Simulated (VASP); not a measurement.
Method: r2SCAN meta-GGA, VASP's PBE PAW potentials (set 64) (plane waves; VASP 6.6.1).

VASP input:

File KPOINTS:
```
Regular mesh
0
G
 9 9 9
0 0 0
```

INCAR:
```
! general
SYSTEM =MgS
PREC   =Accurate
ENCUT  =520
LREAL  =.FALSE.
LASPH  =.TRUE.   ! aspherical one-centre terms

! electronic loop
EDIFF  =1E-7   ! SCF stop (eV)
NELM   =100
ALGO   =Normal   ! blocked Davidson
LMIXTAU=.TRUE.

! smearing
ISMEAR =0   ! Gaussian
SIGMA  =0.05   ! width (eV)

! functional
METAGGA=R2SCAN

! ions
ISIF   =2   ! forces and stress, cell fixed

! output
LWAVE  =.FALSE.
LCHARG =.FALSE.
```

### POSCAR
```
MgS
3.7072980
  0.0000000000   0.7071067975   0.7071067975
  0.7071067975   0.0000000000   0.7071067975
  0.7071067975   0.7071067975   0.0000000000
Mg S
1 1
Cartesian
  0.0000000000   0.7071067975   0.7071067975
  0.7071067975   0.7071067975   0.7071067975
```

POTCAR, in this order: Mg S (PBE.64 set). Program: vasp_std.

The resulting files:

OSZICAR:
```
       N       E                     dE             d eps       ncg     rms          rms(c)
DAV:   1     0.157380349687E+02    0.15738E+02   -0.37894E+03   576   0.838E+02
DAV:   2    -0.161227887247E+02   -0.31861E+02   -0.30467E+02   808   0.113E+02
DAV:   3    -0.171145992219E+02   -0.99181E+00   -0.99181E+00   648   0.266E+01
DAV:   4    -0.171194065030E+02   -0.48073E-02   -0.48073E-02   912   0.213E+00
DAV:   5    -0.171194177792E+02   -0.11276E-04   -0.11276E-04   712   0.689E-02    0.453E+00
DAV:   6    -0.154805002726E+02    0.16389E+01   -0.11656E+00   576   0.802E+00    0.476E+00
DAV:   7    -0.153049610020E+02    0.17554E+00   -0.48958E-01   608   0.410E+00    0.192E+00
DAV:   8    -0.154480059141E+02   -0.14304E+00   -0.26362E-01   688   0.494E+00    0.157E+00
DAV:   9    -0.154331088646E+02    0.14897E-01   -0.66687E-02   576   0.287E+00    0.167E-01
DAV:  10    -0.154680360488E+02   -0.34927E-01   -0.77311E-03   584   0.117E+00    0.124E-01
DAV:  11    -0.154895153337E+02   -0.21479E-01   -0.35141E-03   600   0.631E-01    0.141E-01
DAV:  12    -0.155050378398E+02   -0.15523E-01   -0.70930E-03   672   0.999E-01    0.190E-01
DAV:  13    -0.155036618231E+02    0.13760E-02   -0.25058E-03   560   0.681E-01    0.830E-02
DAV:  14    -0.155038020899E+02   -0.14027E-03   -0.45421E-05   848   0.765E-02    0.806E-02
DAV:  15    -0.155038009293E+02    0.11607E-05   -0.91964E-07   616   0.103E-02    0.722E-02
DAV:  16    -0.155039028870E+02   -0.10196E-03   -0.47178E-05   560   0.103E-01    0.134E-02
DAV:  17    -0.155038792699E+02    0.23617E-04   -0.56353E-06   560   0.410E-02    0.993E-03
DAV:  18    -0.155039041277E+02   -0.24858E-04   -0.56061E-06   560   0.380E-02    0.701E-03
DAV:  19    -0.155039086339E+02   -0.45062E-05   -0.68106E-07   656   0.106E-02    0.314E-03
DAV:  20    -0.155039099568E+02   -0.13229E-05   -0.35103E-07   560   0.108E-02    0.820E-04
DAV:  21    -0.155039095551E+02    0.40168E-06   -0.55263E-08   560   0.419E-03    0.243E-04
DAV:  22    -0.155039102270E+02   -0.67190E-06   -0.15470E-08   280   0.225E-03    0.621E-05
DAV:  23    -0.155039100122E+02    0.21476E-06   -0.70652E-10   280   0.301E-04    0.132E-04
DAV:  24    -0.155039100316E+02   -0.19350E-07   -0.26963E-10   280   0.282E-04
   1 F= -.15503910E+02 E0= -.15503910E+02  d E =-.132713E-12
```

File OUTCAR:
```
------------------------ aborting loop because EDIFF is reached ----------------------------------------
  FORCE on cell =-STRESS in cart. coord.  units (eV):
  Direction    XX          YY          ZZ          XY          YZ          ZX
  --------------------------------------------------------------------------------------
  Total       -0.4940238     -0.4940238     -0.4940238      0.0000000      0.0000000     -0.0000000
  in kB      -21.9685284    -21.9685284    -21.9685284      0.0000000      0.0000000     -0.0000000
  external PRESSURE =     -21.9685284 kB  Pullay stress =       0.0000000 kB
  volume of cell :       36.03
      direct lattice vectors                 reciprocal lattice vectors
     0.000000000  2.621455616  2.621455616    -0.190733727  0.190733727  0.190733727
     2.621455616  0.000000000  2.621455616     0.190733727 -0.190733727  0.190733727
     2.621455616  2.621455616  0.000000000     0.190733727  0.190733727 -0.190733727
 POSITION                                       TOTAL-FORCE (eV/Angst)
 -----------------------------------------------------------------------------------
      0.00000      0.00000      0.00000         0.000000     -0.000000      0.000000
      2.62146      2.62146      2.62146        -0.000000      0.000000     -0.000000
 -----------------------------------------------------------------------------------
    total drift:                                0.000000      0.000000      0.000000
  FREE ENERGIE OF THE ION-ELECTRON SYSTEM (eV)
  ---------------------------------------------------
  free  energy   TOTEN  =       -15.5039100316 eV

  energy  without entropy=      -15.5039100316  energy(sigma->0) =      -15.50391003
```
(Selected blocks of OUTCAR.)

The compound is MgS in the rock salt structure. This cell is one point of a volume scan, at 1.03 of the reference volume.
